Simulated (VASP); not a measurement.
Given:

```
CELL_PARAMETERS angstrom
      0.00000     3.50475     3.50475
      3.50475     0.00000     3.50475
      3.50475     3.50475     0.00000
ATOMIC_POSITIONS crystal
  Mg 0.25000 0.25000 0.25000
  Mg 0.75000 0.75000 0.75000
  Sn 0.00000 0.00000 0.00000
```

Method: RPBE GGA, VASP's PBE PAW potentials (set 64) (plane waves; VASP 6.6.1). Settings: 520 eV cut-off, 8×8×8 Γ-centred mesh, first-order Methfessel-Paxton smearing of 0.10 eV, potentials Mg Sn_d.

**Question.** Give the stress tensor in GPa (positive for a compressed cell).

**Answer.** 
```
-1.96   0.00   0.00
 0.00  -1.96   0.00
 0.00   0.00  -1.96
```
The pressure is its mean diagonal, -1.96 GPa.

The compound is Mg2Sn in the antifluorite structure. This cell is one point of a volume scan, at 1.06 of the reference volume.
